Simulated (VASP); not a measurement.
Calculation: PBE GGA, VASP's PBE PAW potentials (set 64) (plane waves; VASP).

VASP ran on this input.

INCAR:
```
! general
SYSTEM =Ni30Si
PREC   =Normal
ENCUT  =400   ! plane-wave cut-off (eV)
LREAL  =Auto
LASPH  =.TRUE.   ! aspherical one-centre terms
ISYM   =0

! electronic loop
EDIFF  =1E-5
NELM   =100   ! most electronic steps
NELMIN =4
ALGO   =Fast
LMAXMIX=4   ! l cut-off of mixed one-centre charges

! smearing
ISMEAR =1
SIGMA  =0.1   ! width (eV)

! functional
GGA    =PE

! spin
ISPIN  =2   ! spin-polarised
MAGMOM =30*0.7 0.0

! ions
IBRION =2   ! conjugate gradients
NSW    =60   ! most ionic steps
ISIF   =2
EDIFFG =-0.03   ! ionic stop

! output
LWAVE  =.FALSE.
LCHARG =.FALSE.
LORBIT =10
```

### POSCAR
```
Ni30Si
1
    7.0318931240     0.0000000000     0.0000000000
    0.0000000000     7.0318931240    -0.0000000000
   -0.0000000000    -0.0000000000     7.0318931240
Ni Si
30 1
Direct
  0.4958270000   0.0000160000  -0.0000360000
  0.7468790000   0.2469500000  -0.0023990000
  0.7493050000  -0.0021470000   0.2464550000
 -0.0013170000  -0.0028400000   0.0032260000
  0.2538430000   0.2460690000   0.0016970000
  0.5006200000   0.5033920000   0.0014220000
  0.7504080000   0.7517250000  -0.0009680000
  0.2516570000   0.0027690000   0.2497070000
  0.7471840000   0.5001800000   0.2537970000
  0.5012740000   0.0030750000   0.5040130000
  0.7473200000   0.2478110000   0.5031820000
  0.7534630000   0.0022010000   0.7486950000
 -0.0003110000   0.5009420000  -0.0000320000
  0.2498120000   0.7494510000   0.0031570000
 -0.0026650000   0.2515990000   0.2517350000
  0.2536240000   0.4960750000   0.2512540000
  0.5011770000   0.7496740000   0.2461910000
 -0.0039330000  -0.0028160000   0.5025100000
  0.2471240000   0.2469210000   0.4987460000
  0.7498680000   0.7516850000   0.5025670000
  0.2480120000   0.0034900000   0.7459340000
  0.4989360000   0.2474400000   0.7486600000
  0.7495240000   0.4999840000   0.7492700000
 -0.0024350000   0.7475850000   0.2477190000
  0.0019520000   0.4992830000   0.5007150000
  0.2499520000   0.7494040000   0.5020010000
  0.0004790000   0.2483180000   0.7540120000
  0.2476550000   0.4969210000   0.7509800000
  0.4999310000   0.7473000000   0.7466700000
  0.0003370000   0.7482040000   0.7466170000
  0.5037540000   0.5025890000   0.5041200000
```

File KPOINTS:
```
Automatic mesh
0
Monkhorst
 2 2 2
0 0 0
```

POTCAR, in this order: Ni Si (PBE.64 set). Program: vasp_std.

The run wrote:

**OSZICAR**
```
...
   3 F= -.17011398E+03 E0= -.17011002E+03  d E =-.145342E+00  mag=    18.0000
       N       E                     dE             d eps       ncg     rms          rms(c)
DAV:   1    -0.170122117475E+03   -0.81374E-02   -0.48154E+00  3200   0.505E+00    0.530E-01
RMM:   2    -0.170142896177E+03   -0.20779E-01   -0.59793E-02  3072   0.121E+00    0.239E+00
RMM:   3    -0.170128700156E+03    0.14196E-01   -0.16223E-02  3072   0.544E-01    0.527E-01
RMM:   4    -0.170130797512E+03   -0.20974E-02   -0.54952E-03  3072   0.304E-01    0.863E-01
RMM:   5    -0.170128751376E+03    0.20461E-02   -0.25272E-03  3074   0.229E-01    0.255E-01
RMM:   6    -0.170128753712E+03   -0.23365E-05   -0.79635E-04  3072   0.113E-01    0.260E-01
RMM:   7    -0.170128802327E+03   -0.48615E-04   -0.59938E-04  3072   0.101E-01    0.323E-01
RMM:   8    -0.170128455294E+03    0.34703E-03   -0.47517E-04  3072   0.961E-02    0.136E-01
RMM:   9    -0.170128547616E+03   -0.92322E-04   -0.25611E-04  3072   0.640E-02    0.219E-01
RMM:  10    -0.170128467730E+03    0.79886E-04   -0.14108E-04  3061   0.526E-02    0.147E-01
RMM:  11    -0.170128402452E+03    0.65278E-04   -0.56227E-05  2760   0.329E-02    0.322E-02
RMM:  12    -0.170128404939E+03   -0.24871E-05   -0.12606E-05  1640   0.137E-02
   4 F= -.17012840E+03 E0= -.17012460E+03  d E =-.144264E-01  mag=    18.0000
       N       E                     dE             d eps       ncg     rms          rms(c)
DAV:   1    -0.170128474217E+03   -0.71765E-04   -0.28226E+00  3128   0.386E+00    0.405E-01
RMM:   2    -0.170140092139E+03   -0.11618E-01   -0.34787E-02  3072   0.927E-01    0.176E+00
RMM:   3    -0.170132352118E+03    0.77400E-02   -0.93201E-03  3072   0.412E-01    0.413E-01
RMM:   4    -0.170133564010E+03   -0.12119E-02   -0.32226E-03  3072   0.232E-01    0.663E-01
RMM:   5    -0.170132355962E+03    0.12080E-02   -0.14938E-03  3074   0.176E-01    0.195E-01
RMM:   6    -0.170132360646E+03   -0.46841E-05   -0.46218E-04  3072   0.860E-02    0.201E-01
RMM:   7    -0.170132396770E+03   -0.36124E-04   -0.35042E-04  3072   0.773E-02    0.261E-01
RMM:   8    -0.170132179191E+03    0.21758E-03   -0.27900E-04  3072   0.736E-02    0.978E-02
RMM:   9    -0.170132243472E+03   -0.64281E-04   -0.15188E-04  3072   0.492E-02    0.172E-01
RMM:  10    -0.170132185372E+03    0.58099E-04   -0.82969E-05  2993   0.407E-02    0.103E-01
RMM:  11    -0.170132152571E+03    0.32802E-04   -0.30235E-05  2047   0.240E-02    0.250E-02
RMM:  12    -0.170132153534E+03   -0.96331E-06   -0.72083E-06  1618   0.106E-02
   5 F= -.17013215E+03 E0= -.17012844E+03  d E =-.181750E-01  mag=    18.0000
       N       E                     dE             d eps       ncg     rms          rms(c)
DAV:   1    -0.170133618425E+03   -0.14659E-02   -0.13435E+00  3200   0.266E+00    0.264E-01
RMM:   2    -0.170136182514E+03   -0.25641E-02   -0.13042E-02  3072   0.577E-01    0.647E-01
RMM:   3    -0.170135558999E+03    0.62352E-03   -0.30791E-03  3072   0.233E-01    0.381E-01
RMM:   4    -0.170135718983E+03   -0.15998E-03   -0.11194E-03  3075   0.144E-01    0.389E-01
RMM:   5    -0.170135305738E+03    0.41325E-03   -0.52416E-04  3072   0.103E-01    0.904E-02
RMM:   6    -0.170135362265E+03   -0.56527E-04   -0.19952E-04  3069   0.568E-02    0.180E-01
RMM:   7    -0.170135303661E+03    0.58604E-04   -0.14639E-04  3072   0.515E-02    0.150E-01
RMM:   8    -0.170135237434E+03    0.66226E-04   -0.91935E-05  3071   0.413E-02    0.553E-02
RMM:   9    -0.170135263772E+03   -0.26337E-04   -0.55261E-05  2783   0.294E-02    0.105E-01
RMM:  10    -0.170135236188E+03    0.27583E-04   -0.29993E-05  2039   0.252E-02    0.472E-02
RMM:  11    -0.170135229643E+03    0.65454E-05   -0.67550E-06  1602   0.112E-02
   6 F= -.17013523E+03 E0= -.17013160E+03  d E =-.307611E-02  mag=    18.0000
       N       E                     dE             d eps       ncg     rms          rms(c)
DAV:   1    -0.170135289077E+03   -0.52889E-04   -0.63982E-01  3136   0.184E+00    0.183E-01
RMM:   2    -0.170136592032E+03   -0.13030E-02   -0.62593E-03  3072   0.399E-01    0.482E-01
RMM:   3    -0.170136195553E+03    0.39648E-03   -0.14880E-03  3072   0.163E-01    0.256E-01
RMM:   4    -0.170136315182E+03   -0.11963E-03   -0.55031E-04  3072   0.100E-01    0.286E-01
RMM:   5    -0.170136090663E+03    0.22452E-03   -0.26699E-04  3072   0.737E-02    0.651E-02
RMM:   6    -0.170136113385E+03   -0.22722E-04   -0.94353E-05  3053   0.391E-02    0.117E-01
RMM:   7    -0.170136089797E+03    0.23588E-04   -0.68240E-05  3060   0.349E-02    0.109E-01
RMM:   8    -0.170136056491E+03    0.33307E-04   -0.41009E-05  2479   0.277E-02    0.348E-02
RMM:   9    -0.170136070329E+03   -0.13838E-04   -0.25730E-05  1845   0.203E-02    0.733E-02
RMM:  10    -0.170136055968E+03    0.14361E-04   -0.15799E-05  1620   0.183E-02    0.281E-02
RMM:  11    -0.170136053671E+03    0.22967E-05   -0.28401E-06  1584   0.712E-03
   7 F= -.17013605E+03 E0= -.17013247E+03  d E =-.390014E-02  mag=    18.0000
       N       E                     dE             d eps       ncg     rms          rms(c)
DAV:   1    -0.170136519165E+03   -0.46320E-03   -0.61419E-01  3152   0.180E+00    0.180E-01
RMM:   2    -0.170137693385E+03   -0.11742E-02   -0.57262E-03  3072   0.381E-01    0.462E-01
RMM:   3    -0.170137376861E+03    0.31652E-03   -0.13571E-03  3072   0.155E-01    0.257E-01
RMM:   4    -0.170137429042E+03   -0.52182E-04   -0.48874E-04  3072   0.957E-02    0.240E-01
RMM:   5    -0.170137270931E+03    0.15811E-03   -0.22435E-04  3072   0.673E-02    0.643E-02
RMM:   6    -0.170137292451E+03   -0.21520E-04   -0.84517E-05  3064   0.371E-02    0.117E-01
RMM:   7    -0.170137267601E+03    0.24849E-04   -0.69402E-05  3063   0.348E-02    0.975E-02
RMM:   8    -0.170137238143E+03    0.29458E-04   -0.49825E-05  2682   0.301E-02    0.398E-02
RMM:   9    -0.170137248824E+03   -0.10681E-04   -0.25362E-05  1842   0.202E-02    0.681E-02
RMM:  10    -0.170137237062E+03    0.11762E-04   -0.14419E-05  1617   0.176E-02    0.326E-02
RMM:  11    -0.170137234151E+03    0.29116E-05   -0.28607E-06  1586   0.717E-03
   8 F= -.17013723E+03 E0= -.17013369E+03  d E =-.118048E-02  mag=    18.0000
       N       E                     dE             d eps       ncg     rms          rms(c)
DAV:   1    -0.170137284035E+03   -0.46973E-04   -0.20136E-01  3192   0.103E+00    0.104E-01
RMM:   2    -0.170137677516E+03   -0.39348E-03   -0.18725E-03  3072   0.217E-01    0.270E-01
RMM:   3    -0.170137568087E+03    0.10943E-03   -0.45717E-04  3072   0.903E-02    0.151E-01
RMM:   4    -0.170137590839E+03   -0.22752E-04   -0.16841E-04  3072   0.558E-02    0.150E-01
RMM:   5    -0.170137530646E+03    0.60193E-04   -0.79988E-05  3012   0.402E-02    0.386E-02
RMM:   6    -0.170137536197E+03   -0.55516E-05   -0.29737E-05  1721   0.217E-02
   9 F= -.17013754E+03 E0= -.17013401E+03  d E =-.148253E-02  mag=    18.0000
       N       E                     dE             d eps       ncg     rms          rms(c)
DAV:   1    -0.170137530074E+03    0.57188E-06   -0.34702E-02  3200   0.434E-01    0.717E-02
RMM:   2    -0.170138310747E+03   -0.78067E-03   -0.80093E-04  3072   0.124E-01    0.520E-01
RMM:   3    -0.170137573123E+03    0.73762E-03   -0.45990E-04  3072   0.969E-02    0.851E-02
RMM:   4    -0.170137570296E+03    0.28270E-05   -0.63633E-05  3010   0.311E-02
  10 F= -.17013757E+03 E0= -.17013406E+03  d E =-.151663E-02  mag=    18.0000
       N       E                     dE             d eps       ncg     rms          rms(c)
DAV:   1    -0.170137447718E+03    0.12541E-03   -0.45645E-01  3112   0.155E+00    0.165E-01
RMM:   2    -0.170138773942E+03   -0.13262E-02   -0.47463E-03  3072   0.343E-01    0.568E-01
RMM:   3    -0.170138049875E+03    0.72407E-03   -0.13004E-03  3072   0.155E-01    0.202E-01
RMM:   4    -0.170138189624E+03   -0.13975E-03   -0.48715E-04  3072   0.919E-02    0.253E-01
RMM:   5    -0.170138005973E+03    0.18365E-03   -0.23844E-04  3072   0.706E-02    0.892E-02
RMM:   6    -0.170137998298E+03    0.76746E-05   -0.77726E-05  3060   0.362E-02
  11 F= -.17013800E+03 E0= -.17013452E+03  d E =-.428002E-03  mag=    18.0000
```

OUTCAR:
```
------------------------ aborting loop because EDIFF is reached ----------------------------------------
  FORCE on cell =-STRESS in cart. coord.  units (eV):
  Direction    XX          YY          ZZ          XY          YZ          ZX
  --------------------------------------------------------------------------------------
  Total       -5.2446830     -4.2544580     -4.1838576     -0.0545430      0.1327647      0.0300985
  in kB      -24.1664602    -19.6036997    -19.2783872     -0.2513233      0.6117533      0.1386880
  external PRESSURE =     -21.0161824 kB  Pullay stress =       0.0000000 kB
  volume of cell :      347.71
      direct lattice vectors                 reciprocal lattice vectors
     7.031893124  0.000000000  0.000000000     0.142209215  0.000000000  0.000000000
     0.000000000  7.031893124  0.000000000     0.000000000  0.142209215  0.000000000
     0.000000000  0.000000000  7.031893124     0.000000000  0.000000000  0.142209215
 POSITION                                       TOTAL-FORCE (eV/Angst)
 -----------------------------------------------------------------------------------
      3.51336      0.02076      0.02944        -0.002206      0.005957      0.003226
      5.26050      1.75314      0.01770         0.002981      0.001029     -0.006484
      5.26193      0.01065      1.76060        -0.018670     -0.006182     -0.003102
      7.02992      7.03011      0.00153         0.005161     -0.002836     -0.000296
      1.76577      1.75315      0.01652         0.003110      0.010092      0.006644
      3.51344      3.48932      0.01077        -0.003476     -0.010150      0.002856
      5.26611      5.26724      0.00666         0.001540     -0.001145      0.000325
      1.76618      0.01049      1.75905        -0.002099     -0.004334      0.010336
      5.22013      3.48700      1.77615         0.006778     -0.006757      0.005812
      3.51279      0.00388      3.49639         0.001649      0.006899     -0.011374
      5.21996      1.76786      3.49155         0.006866      0.004622      0.001929
      5.26729      0.00023      5.27340         0.001216     -0.000981     -0.000909
      7.02891      3.50975      0.01800         0.004679     -0.006087     -0.005547
      1.76098      5.26735      0.00611        -0.001451      0.002330      0.002623
      7.03051      1.75623      1.76149         0.000408      0.006130      0.001385
      1.80736      3.48715      1.77782        -0.000292     -0.006755     -0.000884
      3.51351      5.26881      1.75953         0.002687      0.000752      0.004365
      7.03098      0.00641      3.51615        -0.007958      0.000478      0.001272
      1.80527      1.76828      3.49489         0.002136      0.005225     -0.011933
      5.26203      5.26404      3.51447        -0.000911     -0.005722      0.007116
      1.76169      7.03143      5.27471        -0.021639      0.004526     -0.008048
      3.51357      1.75448      5.27388         0.008129      0.012592      0.000510
      5.26441      3.50911      5.27085        -0.011096     -0.001430      0.000285
      7.03004      5.27208      1.76013         0.009365     -0.003631      0.001579
      7.02817      3.49968      3.50643        -0.001409      0.002632     -0.001436
      1.76358      5.26424      3.51621         0.000153     -0.003920     -0.004945
      7.02955      1.75690      5.27585         0.006471     -0.013020     -0.000061
      1.76096      3.51145      5.27197         0.007800     -0.003126      0.002037
      3.51430      5.26739      5.27342         0.006779      0.000401     -0.000650
      7.02969      5.26998      5.27493        -0.006049      0.007686     -0.000399
      3.51347      3.51215      3.51981        -0.000654      0.004728      0.003769
 -----------------------------------------------------------------------------------
    total drift:                                0.069849      0.179054     -0.031487
  FREE ENERGIE OF THE ION-ELECTRON SYSTEM (eV)
  ---------------------------------------------------
  free  energy   TOTEN  =      -170.1379982985 eV

  energy  without entropy=     -170.1275686775  energy(sigma->0) =     -170.13452176

 total charge

# of ion       s       p       d       tot
------------------------------------------
    1        0.495   0.459   8.314   9.268
    2        0.497   0.467   8.301   9.265
    3        0.497   0.467   8.303   9.267
    4        0.496   0.493   8.310   9.298
    5        0.497   0.467   8.302   9.267
    6        0.499   0.469   8.305   9.273
    7        0.494   0.489   8.315   9.298
    8        0.497   0.468   8.302   9.267
    9        0.490   0.481   8.335   9.305
   10        0.500   0.470   8.306   9.275
   11        0.490   0.480   8.335   9.305
   12        0.494   0.489   8.315   9.298
   13        0.492   0.481   8.321   9.294
   14        0.494   0.489   8.315   9.298
   15        0.502   0.503   8.302   9.307
   16        0.490   0.480   8.335   9.304
   17        0.499   0.520   8.334   9.353
   18        0.492   0.481   8.319   9.292
   19        0.490   0.480   8.335   9.305
   20        0.490   0.505   8.345   9.340
   21        0.494   0.489   8.315   9.299
   22        0.499   0.520   8.333   9.351
   23        0.490   0.504   8.345   9.340
   24        0.490   0.486   8.300   9.276
   25        0.495   0.487   8.314   9.296
   26        0.491   0.505   8.345   9.340
   27        0.490   0.485   8.299   9.275
   28        0.490   0.504   8.344   9.339
   29        0.489   0.505   8.335   9.330
   30        0.496   0.492   8.305   9.293
   31        0.722   0.834   0.000   1.556
--------------------------------------------------
tot         15.542  15.449 249.585 280.576

 magnetization (x)

# of ion       s       p       d       tot
------------------------------------------
    1       -0.002  -0.020   0.655   0.633
    2       -0.003  -0.021   0.721   0.697
    3       -0.003  -0.021   0.720   0.696
    4       -0.006  -0.023   0.720   0.691
    5       -0.003  -0.021   0.721   0.696
    6       -0.002  -0.020   0.713   0.690
    7       -0.004  -0.020   0.663   0.639
    8       -0.003  -0.021   0.721   0.697
    9       -0.004  -0.021   0.565   0.540
   10       -0.002  -0.020   0.712   0.690
   11       -0.004  -0.021   0.565   0.540
   12       -0.004  -0.020   0.663   0.639
   13       -0.003  -0.020   0.599   0.576
   14       -0.004  -0.020   0.664   0.639
   15       -0.004  -0.022   0.674   0.648
...
```
(Selected blocks of OUTCAR.)

### CONTCAR
```
Ni30Si
   1.00000000000000
     7.0318931239999998    0.0000000000000000    0.0000000000000000
     0.0000000000000000    7.0318931239999998    0.0000000000000000
     0.0000000000000000    0.0000000000000000    7.0318931239999998
  Ni              Si
    30     1
Direct
     0.4996328068946437    0.0029525180285755    0.0041872792147096
     0.7480911061687532    0.2493125939413225    0.0025174341609428
     0.7482955851807029    0.0015144791300388    0.2503732365821955
     0.9997188601827891    0.9997462602609004    0.0002172506154678
     0.2511091853837882    0.2493143981495898    0.0023487312245357
     0.4996433604888085    0.4962137802141940    0.0015322917655000
     0.7488895388235660    0.7490507115273698    0.0009473290576910
     0.2511667477545372    0.0014913437617420    0.2501534546577418
     0.7423510171252108    0.4958829610671583    0.2525841896111006
     0.4995511987697132    0.0005522616873505    0.4972195611609428
     0.7423261299760640    0.2514057197095505    0.4965301366008806
     0.7490569103503458    0.0000327287172957    0.7499262495704433
     0.9995762238495821    0.4991186032464828    0.0025604148251378
     0.2504282667064907    0.7490655192861227    0.0008686309040910
     0.9998026428274953    0.2497527713895327    0.2505008167568181
     0.2570236866290518    0.4959050621413560    0.2528219580186664
     0.4996534391587289    0.7492729224678321    0.2502213094739102
     0.9998702156105032    0.0009121369402139    0.5000295751208810
     0.2567259519027849    0.2514661097179899    0.4970059065051726
     0.7483087884750059    0.7485956295852485    0.4997895766739343
     0.2505291329655889    0.9999341280480077    0.7501126899269541
     0.4996620978953044    0.2495025674963468    0.7499937728331116
     0.7486474531344348    0.4990281526599905    0.7495631779617132
     0.9997368111269188    0.7497381555096381    0.2503066093062883
     0.9994698664455414    0.4976861627278076    0.4986468260686294
     0.2507977913615951    0.7486230239591785    0.5000378652999400
     0.9996663311088808    0.2498475750668029    0.7502741504595583
     0.2504248063755979    0.4993604687246176    0.7497229268704801
     0.4997655060531482    0.7490712736049322    0.7499295705926353
     0.9996869294982919    0.7494395058252631    0.7501442190452734
     0.4996476117761300    0.4994604754075393    0.5005498591346546
```

The cell is a supercell with a defect, built from Ni (fcc): Si on a Ni site with a vacant Ni site next to it, the end point of a hop of Si into a neighbouring Ni vacancy.
